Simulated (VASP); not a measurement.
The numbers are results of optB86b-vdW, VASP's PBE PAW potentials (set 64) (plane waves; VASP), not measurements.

A VASP calculation is set up with these files.

**INCAR**
```
! general
SYSTEM  =PbS
PREC    =Accurate
ENCUT   =520
LREAL   =.False.
LASPH   =.True.

! electronic loop
EDIFF   =1E-7
NELM    =100
ALGO    =Normal
LMAXMIX =4

! smearing
ISMEAR  =0
SIGMA   =0.05

! functional
GGA     =MK
LUSE_VDW=.True.
AGGAC   =0.0
PARAM1  =0.1234
PARAM2  =1.0

! ions
ISIF    =2

! output
LWAVE   =.False.
LCHARG  =.False.
```

### KPOINTS
```
K-points
0
gamma
8 8 8
```

File POSCAR:
```
PbS
1
    0.0000000000     3.0340848721     3.0340848721
    3.0340848721     0.0000000000     3.0340848721
    3.0340848721     3.0340848721     0.0000000000
Pb S
1 1
Direct
  0.0000000000   0.0000000000   0.0000000000
  0.5000000000   0.5000000000   0.5000000000
```

POTCAR, in this order: Pb_d S (PBE.64 set). Program: vasp_std.

The run wrote:

File OUTCAR:
```
 ion  position               nearest neighbor table
   1  0.000  0.000  0.000-   2 3.03   2 3.03   2 3.03   2 3.03   2 3.03   2 3.03
   2  0.500  0.500  0.500-   1 3.03   1 3.03   1 3.03   1 3.03   1 3.03   1 3.03
  LATTYP: Found a face centered cubic cell.
 ALAT       =     6.0681697442
 Subroutine PRICEL returns:
 Original cell was already a primitive cell.
 Subroutine GETGRP returns: Found 48 space group operations
The static configuration has the point symmetry O_h .
The dynamic configuration has the point symmetry O_h .
 Subroutine INISYM returns: Found 48 space group operations
 Subroutine IBZKPT returns following result:
 Found     29 irreducible k-points:

 Following reciprocal coordinates:
            Coordinates               Weight
  0.000000  0.000000  0.000000      1.000000
  0.125000  0.000000  0.000000      8.000000
  0.250000  0.000000  0.000000      8.000000
  0.375000  0.000000  0.000000      8.000000
  0.500000  0.000000  0.000000      4.000000
  0.125000  0.125000  0.000000      6.000000
  0.250000  0.125000  0.000000     24.000000
  0.375000  0.125000  0.000000     24.000000
  0.500000  0.125000  0.000000     24.000000
 -0.375000  0.125000  0.000000     24.000000
 -0.250000  0.125000  0.000000     24.000000
 -0.125000  0.125000  0.000000     12.000000
  0.250000  0.250000  0.000000      6.000000
  0.375000  0.250000  0.000000     24.000000
  0.500000  0.250000  0.000000     24.000000
 -0.375000  0.250000  0.000000     24.000000
 -0.250000  0.250000  0.000000     12.000000
  0.375000  0.375000  0.000000      6.000000
  0.500000  0.375000  0.000000     24.000000
 -0.375000  0.375000  0.000000     12.000000
  0.500000  0.500000  0.000000      3.000000
  0.375000  0.250000  0.125000     24.000000
  0.500000  0.250000  0.125000     48.000000
 -0.375000  0.250000  0.125000     24.000000
  0.500000  0.375000  0.125000     24.000000
 -0.375000  0.375000  0.125000     48.000000
 -0.250000  0.375000  0.125000     24.000000
 -0.375000  0.500000  0.125000     12.000000
 -0.250000  0.500000  0.250000      6.000000
   k-points           NKPTS =     29   k-points in BZ     NKDIM =     29   number of bands    NBANDS=     14
   number of dos      NEDOS =    301   number of ions     NIONS =      2
   total plane-waves  NPLWV =  32768
   dimension x,y,z NGX =    32 NGY =   32 NGZ =   32
   dimension x,y,z NGXF=    64 NGYF=   64 NGZF=   64
   ions per type =               1   1
   PREC   = accura    normal or accurate (medium, high low for compatibility)
   ISTART =      0    job   : 0-new  1-cont  2-samecut
   ICHARG =      2    charge: 1-file 2-atom 10-const
   ISPIN  =      1    spin polarized calculation?
   LNONCOLLINEAR =      F non collinear calculations
   LSORBIT =      F    spin-orbit coupling
   INIWAV =      1    electr: 0-lowe 1-rand  2-diag
   ENCUT  =  520.0 eV  38.22 Ry    6.18 a.u.   7.98  7.98  7.98*2*pi/ulx,y,z
   NELM   =    100;   NELMIN=  2; NELMDL= -5     # of ELM steps
   EDIFF  = 0.1E-06   stopping-criterion for ELM
   LREAL  =      F    real-space projection
   NLSPLINE    = F    spline interpolate recip. space projectors
   LMAXMIX     =    4 max onsite mixed and CHGCAR
   VOSKOWN=      0    Vosko Wilk Nusair interpolation
   EDIFFG = 0.1E-05   stopping-criterion for IOM
   NSW    =      0    number of steps for IOM
   NBLOCK =      1;   KBLOCK =      1    inner block; outer block
   IBRION =     -1    ionic relax: 0-MD 1-quasi-New 2-CG
   NFREE  =      0    steps in history (QN), initial steepest desc. (CG)
   ISIF   =      2    stress and relaxation
   ISYM   =      2    0-nonsym 1-usesym 2-fastsym
   TEIN   =    0.0    initial temperature
   TEBEG  =    0.0;   TEEND  =   0.0 temperature during run
   SMASS  =  -3.00    Nose mass-parameter (am)
...
```

### OSZICAR
```
       N       E                     dE             d eps       ncg     rms          rms(c)
DAV:   1     0.164734874590E+03    0.16473E+03   -0.98211E+03   820   0.148E+03
DAV:   2     0.905825540909E+01   -0.15568E+03   -0.15220E+03   878   0.353E+02
DAV:   3    -0.441845896523E+01   -0.13477E+02   -0.13410E+02  1040   0.107E+02
DAV:   4    -0.476833976521E+01   -0.34988E+00   -0.34959E+00   942   0.206E+01
DAV:   5    -0.478035224898E+01   -0.12012E-01   -0.12012E-01  1116   0.372E+00    0.412E+00
DAV:   6    -0.424791775305E+01    0.53243E+00   -0.17639E+00  1176   0.956E+00    0.292E+00
DAV:   7    -0.425205614023E+01   -0.41384E-02   -0.14244E-01   880   0.212E+00    0.176E+00
DAV:   8    -0.425570910559E+01   -0.36530E-02   -0.17782E-02   866   0.163E+00    0.378E-01
DAV:   9    -0.425509633434E+01    0.61277E-03   -0.35207E-03  1256   0.561E-01    0.107E-01
DAV:  10    -0.425535278590E+01   -0.25645E-03   -0.40529E-04   860   0.140E-01    0.728E-02
DAV:  11    -0.425535375763E+01   -0.97172E-06   -0.49111E-05   986   0.882E-02    0.974E-03
DAV:  12    -0.425535462163E+01   -0.86401E-06   -0.29964E-06   950   0.184E-02    0.330E-03
DAV:  13    -0.425535463891E+01   -0.17279E-07   -0.16783E-07   774   0.413E-03
   1 F= -.42553546E+01 E0= -.42553546E+01  d E =-.443912E-16
```

### OUTCAR
```
------------------------ aborting loop because EDIFF is reached ----------------------------------------
  FORCE on cell =-STRESS in cart. coord.  units (eV):
  Direction    XX          YY          ZZ          XY          YZ          ZX
  --------------------------------------------------------------------------------------
  Total       -1.0238948     -1.0238948     -1.0238948     -0.0000000      0.0000000      0.0000000
  in kB      -29.3665365    -29.3665365    -29.3665365     -0.0000000      0.0000000      0.0000000
  external PRESSURE =     -29.3665365 kB  Pullay stress =       0.0000000 kB
  volume of cell :       55.86
      direct lattice vectors                 reciprocal lattice vectors
     0.000000000  3.034084872  3.034084872    -0.164794335  0.164794335  0.164794335
     3.034084872  0.000000000  3.034084872     0.164794335 -0.164794335  0.164794335
     3.034084872  3.034084872  0.000000000     0.164794335  0.164794335 -0.164794335
  FREE ENERGIE OF THE ION-ELECTRON SYSTEM (eV)
  ---------------------------------------------------
  free  energy   TOTEN  =        -4.2553546389 eV

  energy  without entropy=       -4.2553546389  energy(sigma->0) =       -4.25535464
```
(Selected blocks of OUTCAR.)

The compound is PbS in the rock salt structure. This cell is one point of a volume scan, at 1.06 of the reference volume.
